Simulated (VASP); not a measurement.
# CsGeI3 (P1) in VASP: single point with r2SCAN

Aim: the single point of CsGeI3 with r2SCAN.

Everything below comes from runs of VASP 6.6.1. Logs are shortened: lines on timing, memory, paths and dates and some standing lists are left out, and cuts for length are marked.

## (1) The crystal as given

The typed cell holds 5 atoms: a = 6.112 Å, b = 6.284 Å, c = 6.145 Å, α = 90.92°, β = 89.18°, γ = 87.86°.

The cell was built by a generator and needn't be a form met in nature.

## (2) Single point, r2SCAN

File POSCAR:

```
CsGeI3
1.0
    6.1108279200      0.1158639400      0.0445290300
    0.1158639400      6.2827108300     -0.0501681700
    0.0445290300     -0.0501681700      6.1446857200
Ge Cs I
1 1 3
Direct
    0.0571540000      0.9790820000      0.0122890000
    0.4963340000      0.5298470000      0.4825060000
    0.5053720000      0.0173720000      0.0032450000
    0.0006890000      0.5877980000      0.0259960000
    0.1005030000      0.9779640000      0.4829450000
```

File INCAR.step1:

```
PREC = Accurate ; ENCUT = 520
ISMEAR = -1 ; SIGMA = 0.1
LREAL = False ; LASPH = True
NELM = 100 ; NBANDS = 30
GGA = PE ; ALGO = Normal
EDIFF = 1E-4 ; LWAVE = True
LCHARG = False
```

File INCAR.step2:

```
PREC = Accurate ; ENCUT = 520
EDIFF = 1E-7 ; ISMEAR = -1
SIGMA = 0.1 ; LREAL = False
LASPH = True ; NELM = 100
ALGO = Normal ; ISIF = 2
LWAVE = False ; LCHARG = False
METAGGA = R2SCAN ; LMIXTAU = True
NBANDS = 30 ; ISTART = 1
```

File KPOINTS:

```
Automatic mesh
0
Gamma
  3 3 3
  0 0.5 0
```

Potentials or basis: VASP PAW PBE potentials, release 64 (Ge_d, Cs_sv, I).

Command:

```console
> cat potpaw_PBE.64/Ge_d/POTCAR potpaw_PBE.64/Cs_sv/POTCAR potpaw_PBE.64/I/POTCAR > POTCAR
> cp INCAR.step1 INCAR
> mpirun -np 1 vasp_std > vasp.out
> cp INCAR.step2 INCAR
> mpirun -np 1 vasp_std > vasp.out
```

OUTCAR:

```text
PREC = Accurate
   ENCUT = 520
   EDIFF = 1E-7
   ISMEAR = -1
   LREAL = False
   LASPH = True
   NELM = 100
   ISIF = 2
   METAGGA = R2SCAN
   ISTART = 1

 ion  position               nearest neighbor table
   1  0.057  0.979  0.012-   4 2.50   3 2.76   5 2.91
   2  0.496  0.530  0.483-
   3  0.505  0.017  0.003-   1 2.76
   4  0.001  0.588  0.026-   1 2.50
   5  0.101  0.978  0.483-   1 2.91

  LATTYP: Found a triclinic cell.
 ALAT       =     6.2839793659
 B/A-ratio  =     1.4207940865
 C/A-ratio  =     0.9778917936
 COS(alpha) =     0.0014287377
 COS(beta)  =     0.0160117665
 COS(gamma) =     0.7293862248

  Lattice vectors:

 A1 = (   0.1158639400,   6.2827108300,  -0.0501681700)
 A2 = (   6.2266918600,   6.3985747700,  -0.0056391400)
 A3 = (  -0.0445290300,   0.0501681700,  -6.1446857200)

Analysis of symmetry for initial positions (statically):
=====================================================================
 Subroutine PRICEL returns:
 Original cell was already a primitive cell.

 Routine SETGRP: Setting up the symmetry group for a
 triclinic supercell.

 Subroutine GETGRP returns: Found  1 space group operations
 (whereof  1 operations were pure point group operations)
 out of a pool of  2 trial point group operations.

The static configuration has the point symmetry C_1 .

Analysis of symmetry for dynamics (positions and initial velocities):
=====================================================================
 Subroutine PRICEL returns:
 Original cell was already a primitive cell.

 Routine SETGRP: Setting up the symmetry group for a
 triclinic supercell.

 Subroutine GETGRP returns: Found  1 space group operations
 (whereof  1 operations were pure point group operations)
 out of a pool of  2 trial point group operations.

The dynamic configuration has the point symmetry C_1 .

 Subroutine INISYM returns: Found  1 space group operations
 (whereof  1 operations are pure point group operations),
 and found     1 'primitive' translations

----------------------------------------------------------------------------------------

                                     Primitive cell

  volume of cell :     235.7994

  direct lattice vectors                    reciprocal lattice vectors
     6.110827920  0.115863940  0.044529030     0.163710199 -0.003028767 -0.001211096
     0.115863940  6.282710830 -0.050168170    -0.003028767  0.159233375  0.001322007
     0.044529030 -0.050168170  6.144685720    -0.001211096  0.001322007  0.162761823

  length of vectors
     6.112088445  6.283979366  6.145051853     0.163742693  0.159267664  0.162771698

  position of ions in fractional coordinates (direct lattice)
     0.057154000  0.979082000  0.012289000
     0.496334000  0.529847000  0.482506000
     0.505372000  0.017372000  0.003245000
     0.000689000  0.587798000  0.025996000
     0.100503000  0.977964000  0.482945000

  ion indices of the primitive-cell ions
   primitive index   ion index
                 1           1
                 2           2
                 3           3
                 4           4
                 5           5

----------------------------------------------------------------------------------------

 KPOINTS: Automatic mesh

Automatic generation of k-mesh.
 Grid dimensions read from file:
 generate k-points for:    3    3    3

 Generating k-lattice:

  Cartesian coordinates                     Fractional coordinates (reciprocal lattice)
     0.054570066 -0.001009589 -0.000403699     0.333333333  0.000000000  0.000000000
    -0.001009589  0.053077792  0.000440669     0.000000000  0.333333333  0.000000000
    -0.000403699  0.000440669  0.054253941    -0.000000000  0.000000000  0.333333333

  Length of vectors
     0.054580898  0.053089221  0.054257233

  Shift w.r.t. Gamma in fractional coordinates (k-lattice)
     0.000000000  0.500000000  0.000000000

 Subroutine IBZKPT returns following result:
 ===========================================

 Found     14 irreducible k-points:

 Following reciprocal coordinates:
            Coordinates               Weight
 -0.000000  0.166667 -0.000000      2.000000
  0.333333  0.166667  0.000000      2.000000
 -0.333333  0.166667  0.000000      2.000000
  0.000000  0.500000 -0.000000      1.000000
  0.333333  0.500000  0.000000      2.000000
  0.000000  0.166667  0.333333      2.000000
  0.333333  0.166667  0.333333      2.000000
 -0.333333  0.166667  0.333333      2.000000
  0.000000  0.500000  0.333333      2.000000
  0.333333  0.500000  0.333333      2.000000
 -0.333333  0.500000  0.333333      2.000000
  0.000000 -0.166667  0.333333      2.000000
  0.333333 -0.166667  0.333333      2.000000
 -0.333333 -0.166667  0.333333      2.000000
   k-points           NKPTS =     14   k-points in BZ     NKDIM =     14   number of bands    NBANDS=     30
   number of dos      NEDOS =    301   number of ions     NIONS =      5
   total plane-waves  NPLWV = 110592
   dimension x,y,z NGX =    48 NGY =   48 NGZ =   48
   dimension x,y,z NGXF=    96 NGYF=   96 NGZF=   96
   ions per type =               1   1   3
   NGX,Y,Z   is equivalent  to a cutoff of  13.06, 12.70, 12.99 a.u.
   NGXF,Y,Z  is equivalent  to a cutoff of  26.11, 25.40, 25.97 a.u.
 SYSTEM =  unknown system
   PREC   = accura    normal or accurate (medium, high low for compatibility)
   ISTART =      1    job   : 0-new  1-cont  2-samecut
   ICHARG =      0    charge: 1-file 2-atom 10-const
   ISPIN  =      1    spin polarized calculation?
   LNONCOLLINEAR =      F non collinear calculations
   LSORBIT =      F    spin-orbit coupling
   LASPH  =      T    aspherical Exc in radial PAW
   ENCUT  =  520.0 eV  38.22 Ry    6.18 a.u.  11.36 11.68 11.43*2*pi/ulx,y,z
   NELM   =    100;   NELMIN=  2; NELMDL=  0     # of ELM steps
   EDIFF  = 0.1E-06   stopping-criterion for ELM
   LREAL  =      F    real-space projection
   EDIFFG = 0.1E-05   stopping-criterion for IOM
   NSW    =      0    number of steps for IOM
   IBRION =     -1    ionic relax: 0-MD 1-quasi-New 2-CG
   NFREE  =      0    steps in history (QN), initial steepest desc. (CG)
   ISIF   =      2    stress and relaxation
   ISYM   =      2    0-nonsym 1-usesym 2-fastsym
   POTIM  = 0.5000    time-step for ionic-motion
   TEBEG  =    0.0;   TEEND  =   0.0 temperature during run
   PSTRESS=    0.0 pullay stress
   NELECT =      44.0000    total number of electrons
   NUPDOWN=      -1.0000    fix difference up-down
   EMIN   =  10.00;   EMAX   =-10.00  energy-range for DOS
   EFERMI =   0.00;   METHOD = LEGACY
   ISMEAR =    -1;   SIGMA  =   0.10  broadening in eV -4-tet -1-fermi 0-gaus
   EFERMI_NEDOS =   21; number of points for ismear=-14 and -15
   IALGO  =     38    algorithm
   IMIX   =      4    mixing-type and parameters
     AMIX     =   0.40;   BMIX     =  1.00
     AMIX_MAG =   1.60;   BMIX_MAG =  1.00
  volume/ion in A,a.u.               =      47.16       318.25
  Fermi-wavevector in a.u.,A,eV,Ry     =   0.935502  1.767843 11.907335  0.875164
  Thomas-Fermi vector in A             =   2.062416
   LORBIT       =      0    0 simple, 1 ext, 2 COOP (PROOUT), +10 PAW based schemes
   METAGGA = R2SCAN    functional components
   LHFCALC =     F    Hartree Fock is set to
   AEXX    =    0.0000 exact exchange contribution
   IVDW    =     0    specifies the selected vdW correction
   LEPSILON=     F    determine dielectric tensor
   LRPA    =     F    only Hartree local field effects (RPA)
 non-spin polarized calculation
  energy-cutoff  :      520.00
  volume of cell :      235.80
 maximum number of plane-waves:      6364
 NGX is ok and might be reduce to    48
   NGX = 23   NGY = 23   NGZ = 23

 number of electron      44.0000007 magnetization

 Free energy of the ion-electron system (eV)
  ---------------------------------------------------
  ext. energy  EPLUGINS =         0.00000000
  ---------------------------------------------------
  free energy    TOTEN  =      -116.78977358 eV

  energy without entropy =     -116.78977154  energy(sigma->0) =     -116.78977256

 E-fermi :   2.2341     XC(G=0):  -7.7717

 val. band max:        0.9308423980   @ k =  -0.3333   0.5000   0.3333
 cond. band min:       3.5554720816   @ k =   0.3333   0.5000   0.3333
 fundamental gap:      2.6246296836
 Fermi energy:         2.2341022108

 k-point     1 :      -0.0000    0.1667   -0.0000
  band No.  band energies     occupation
      1     -23.8411      2.00000
      2     -23.8264      2.00000
      3     -23.8135      2.00000
      4     -23.8005      2.00000
      5     -23.7816      2.00000
      6     -20.6697      2.00000
[... 22 lines left out ...]
     29       6.7230      0.00000
     30       6.7923      0.00000

 k-point     2 :       0.3333    0.1667    0.0000
  band No.  band energies     occupation
      1     -23.8410      2.00000
      2     -23.8263      2.00000
      3     -23.8135      2.00000
      4     -23.8005      2.00000
      5     -23.7816      2.00000
      6     -20.6693      2.00000
[... 22 lines left out ...]
     29       6.7537      0.00000
     30       7.4610      0.00000

 k-point     3 :      -0.3333    0.1667    0.0000
  band No.  band energies     occupation
      1     -23.8410      2.00000
      2     -23.8263      2.00000
      3     -23.8135      2.00000
      4     -23.8005      2.00000
      5     -23.7816      2.00000
      6     -20.6693      2.00000
[... 22 lines left out ...]
     29       6.9175      0.00000
     30       7.5434      0.00000

 k-point     4 :       0.0000    0.5000   -0.0000
  band No.  band energies     occupation
      1     -23.8410      2.00000
      2     -23.8263      2.00000
      3     -23.8135      2.00000
      4     -23.8005      2.00000
      5     -23.7816      2.00000
      6     -20.6693      2.00000
[... 286 lines left out ...]
     29       7.1950      0.00000
     30       7.3603      0.00000

 k-point    13 :       0.3333   -0.1667    0.3333
  band No.  band energies     occupation
      1     -23.8409      2.00000
      2     -23.8264      2.00000
      3     -23.8135      2.00000
      4     -23.8005      2.00000
      5     -23.7816      2.00000
      6     -20.6689      2.00000
[... 22 lines left out ...]
     29       7.5341      0.00000
     30       7.7193      0.00000

 k-point    14 :      -0.3333   -0.1667    0.3333
  band No.  band energies     occupation
      1     -23.8409      2.00000
      2     -23.8264      2.00000
      3     -23.8135      2.00000
      4     -23.8005      2.00000
      5     -23.7816      2.00000
      6     -20.6689      2.00000
[... 22 lines left out ...]
     29       7.2616      0.00000
     30       7.7040      0.00000

------------------------ aborting loop because EDIFF is reached ----------------------------------------

  FORCE on cell =-STRESS in cart. coord.  units (eV):
  Direction    XX          YY          ZZ          XY          YZ          ZX
  --------------------------------------------------------------------------------------
  -------------------------------------------------------------------------------------
  Total        0.5968299      4.0424522     -0.2923077     -0.5332445      0.5231466     -0.3630230
  in kB        4.0552576     27.4670981     -1.9861321     -3.6232164      3.5546048     -2.4666191
  external PRESSURE =       9.8454079 kB  Pullay stress =       0.0000000 kB

 VOLUME and BASIS-vectors are now :
 -----------------------------------------------------------------------------
  energy-cutoff  :      520.00
  volume of cell :      235.80
      direct lattice vectors                 reciprocal lattice vectors
     6.110827920  0.115863940  0.044529030     0.163710199 -0.003028767 -0.001211096
     0.115863940  6.282710830 -0.050168170    -0.003028767  0.159233375  0.001322007
     0.044529030 -0.050168170  6.144685720    -0.001211096  0.001322007  0.162761823

 POSITION                                       TOTAL-FORCE (eV/Angst)
 -----------------------------------------------------------------------------------
      0.46325      6.15729      0.02894         0.032983      1.469080      0.187254
      3.11589      3.36218      2.96037         0.188530     -0.212461      0.040653
      3.09040      0.16753      0.04157         0.305659      0.113705     -0.192259
      0.07347      3.69174      0.13028        -0.027104     -1.936913     -0.259208
      0.74897      6.13168      2.92296        -0.500068      0.566588      0.223559
 -----------------------------------------------------------------------------------
    total drift:                               -0.007285      0.003199     -0.002067

  FREE ENERGIE OF THE ION-ELECTRON SYSTEM (eV)
  ---------------------------------------------------
  free  energy   TOTEN  =      -116.7897735839 eV

  energy  without entropy=     -116.7897715379  energy(sigma->0) =     -116.78977256
```

Wall time 4.6 min (1 thread of AMD EPYC 9R45 (Zen 5), shared host); peak memory 0.37 GiB.

Results:

| Property | Result |
| --- | --- |
| Free energy | -116.7898 eV |
| Pressure | 1.0 GPa |
| Largest force | 1.954 eV/Å |
| Band gap on the k mesh | 2.62 eV, indirect (least direct gap 2.65 eV) |

Forces on the atoms (eV/Å):
```
Ge   0.033  1.469  0.187
Cs   0.189 -0.212  0.041
I    0.306  0.114 -0.192
I   -0.027 -1.937 -0.259
I   -0.500  0.567  0.224
```

Levels at points of the mesh, in eV from the valence-band top:
```
           k point  band 19  band 20  band 21  band 22  band 23  band 24  band 25  band 26
(0.00, 0.50, 0.00)    -1.20    -1.00    -0.78    -0.62     3.45     5.00     5.33     5.41
```

Caveat: the PAW data sets were made with another functional, which shifts forces and pressure a little; spin-orbit coupling is left out, which moves the levels of the heavy elements.
